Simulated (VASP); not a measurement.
These are PBEsol GGA, VASP's PBE PAW potentials (set 64) (plane waves; VASP) values and carry that method's errors.

A VASP calculation is set up with these files.

INCAR:
```
# general
SYSTEM  = CaIn2
PREC    = Accurate
ENCUT   = 400
LREAL   = .FALSE.
LASPH   = .TRUE.
ICHARG  = 11

# electronic loop
EDIFF   = 1E-7
NELM    = 100
ALGO    = Normal
LMAXMIX = 4

# smearing
ISMEAR  = 0
SIGMA   = 0.05

# functional
GGA     = PS

# output
LWAVE   = .FALSE.
LCHARG  = .FALSE.
LORBIT  = 11
```

POSCAR:
```
CaIn2
1
    4.8706998282    -0.0000000000     0.0000000000
   -2.4353499141     4.2181501151    -0.0000000000
    0.0000000000     0.0000000000     7.6520188653
Ca In
2 4
Direct
  0.0000000000   1.0000000000   0.7500000000
  0.0000000000   0.0000000000   0.2500000000
  0.3333330000   0.6666670000   0.9516078558
  0.6666670000   0.3333330000   0.0483921442
  0.6666670000   0.3333330000   0.4516078558
  0.3333330000   0.6666670000   0.5483921442
```

**KPOINTS**
```
k-points along high-symmetry lines
10
Line-mode
Reciprocal
  0.000000   0.000000   0.000000 ! GAMMA
  0.500000   0.000000   0.000000 ! M

  0.500000   0.000000   0.000000 ! M
  0.333333   0.333333   0.000000 ! K

  0.333333   0.333333   0.000000 ! K
  0.000000   0.000000   0.000000 ! GAMMA

  0.000000   0.000000   0.000000 ! GAMMA
  0.000000   0.000000   0.500000 ! A

  0.000000   0.000000   0.500000 ! A
  0.500000   0.000000   0.500000 ! L

  0.500000   0.000000   0.500000 ! L
  0.333333   0.333333   0.500000 ! H

  0.333333   0.333333   0.500000 ! H
  0.000000   0.000000   0.500000 ! A

  0.500000   0.000000   0.500000 ! L
  0.500000   0.000000   0.000000 ! M

  0.333333   0.333333   0.500000 ! H
  0.333333   0.333333   0.000000 ! K
```

POTCAR, in this order: Ca_sv In_d (PBE.64 set). Program: vasp_std. Read from the step before: CHGCAR.

The run wrote:

OUTCAR:
```
 ion  position               nearest neighbor table
   1  0.000  0.000  0.750-   3 3.21   6 3.21   3 3.21   6 3.21   3 3.21   6 3.21
   2  0.000  0.000  0.250-   4 3.21   5 3.21   4 3.21   5 3.21   4 3.21   5 3.21
   3  0.333  0.667  0.952-   4 2.91   4 2.91   4 2.91   6 3.09   1 3.21   1 3.21   1 3.21
   4  0.667  0.333  0.048-   3 2.91   3 2.91   3 2.91   5 3.09   2 3.21   2 3.21   2 3.21
   5  0.667  0.333  0.452-   6 2.91   6 2.91   6 2.91   4 3.09   2 3.21   2 3.21   2 3.21
   6  0.333  0.667  0.548-   5 2.91   5 2.91   5 2.91   3 3.09   1 3.21   1 3.21   1 3.21
  LATTYP: Found a hexagonal cell.
 ALAT       =     4.8706998282
 C/A-ratio  =     1.5710306804
 Subroutine PRICEL returns:
 Original cell was already a primitive cell.
 Subroutine GETGRP returns: Found 24 space group operations
The static configuration has the point symmetry D_3d.
 The point group associated with its full space group is D_6h.
The dynamic configuration has the point symmetry D_3d.
 Subroutine INISYM returns: Found 24 space group operations
   k-points           NKPTS =     90   k-points in BZ     NKDIM =     90   number of bands    NBANDS=     43
   number of dos      NEDOS =    301   number of ions     NIONS =      6
   total plane-waves  NPLWV =  51200
   dimension x,y,z NGX =    32 NGY =   32 NGZ =   50
   dimension x,y,z NGXF=    64 NGYF=   64 NGZF=  100
   ions per type =               2   4
   PREC   = accura    normal or accurate (medium, high low for compatibility)
   ISTART =      0    job   : 0-new  1-cont  2-samecut
...
```

### OSZICAR
```
       N       E                     dE             d eps       ncg     rms          rms(c)
DAV:   1     0.753026979309E+03    0.75303E+03   -0.30423E+04  7740   0.181E+03
DAV:   2     0.617581343204E+02   -0.69127E+03   -0.68158E+03  7751   0.504E+02
DAV:   3    -0.111407638316E+02   -0.72899E+02   -0.71963E+02  9012   0.194E+02
DAV:   4    -0.177545437314E+02   -0.66138E+01   -0.65795E+01 12200   0.450E+01
DAV:   5    -0.180435764083E+02   -0.28903E+00   -0.28874E+00 12736   0.850E+00
DAV:   6    -0.180574874581E+02   -0.13911E-01   -0.13909E-01 13165   0.149E+00
DAV:   7    -0.180579123506E+02   -0.42489E-03   -0.42487E-03 13080   0.289E-01
DAV:   8    -0.180579363381E+02   -0.23987E-04   -0.23987E-04 12877   0.608E-02
DAV:   9    -0.180579374720E+02   -0.11340E-05   -0.11336E-05 11432   0.128E-02
DAV:  10    -0.180579375551E+02   -0.83030E-07   -0.82549E-07  9893   0.346E-03
   1 F= -.18057938E+02 E0= -.18057342E+02  d E =-.119138E-02
```

### OUTCAR
```
 val. band max:        6.5522370317   @ k =   0.5000   0.0000   0.3889

 cond. band min:       6.5660300654   @ k =   0.0556   0.0000   0.0000



 k-point     1 :       0.0000    0.0000    0.0000
  band No.  band energies     occupation
      1     -34.9420      2.00000
      2     -34.9352      2.00000
      3     -16.1213      2.00000
      4     -16.0659      2.00000
      5     -16.0659      2.00000
      6     -16.0537      2.00000
      7     -16.0537      2.00000
      8     -16.0123      2.00000
      9      -8.4338      2.00000
     10      -8.4338      2.00000
     11      -8.4092      2.00000
     12      -8.4008      2.00000
     13      -8.4008      2.00000
     14      -8.3762      2.00000
     15      -8.3762      2.00000
     16      -8.2891      2.00000
     17      -8.2891      2.00000
     18      -8.2500      2.00000
     19      -8.1408      2.00000
     20      -8.0349      2.00000
     21      -8.0349      2.00000
     22      -8.0322      2.00000
     23      -8.0322      2.00000
     24      -7.9809      2.00000
     25      -7.9809      2.00000
     26      -7.9520      2.00000
     27      -7.9507      2.00000
     28      -7.9507      2.00000
     29      -2.5231      2.00000
     30      -0.6257      2.00000
     31       1.5349      2.00000
     32       5.1474      2.00000
     33       5.1474      2.00000
     34       6.3285      2.00000
     35       6.7591      0.00000
     36       7.2915      0.00000
     37       7.2916      0.00000
     38       7.3590      0.00000
     39       7.3591      0.00000
     40       7.4465      0.00000
     41       7.7532      0.00000
     42       7.7532      0.00000
     43       8.8650      0.00000

 k-point     2 :       0.0556    0.0000    0.0000
  band No.  band energies     occupation
      1     -34.9420      2.00000
      2     -34.9352      2.00000
      3     -16.1212      2.00000
      4     -16.0663      2.00000
      5     -16.0660      2.00000
      6     -16.0541      2.00000
...
```

The density is held fixed in this step, so its total energy and stress have no physical meaning. Unless said otherwise, spin-orbit coupling is left out, though it shifts the bands of the heavy elements here.

The structure comes from a computed database's CaIn2 entry (P6_3/mmc); how it stands against other phases isn't given here. It was relaxed first.
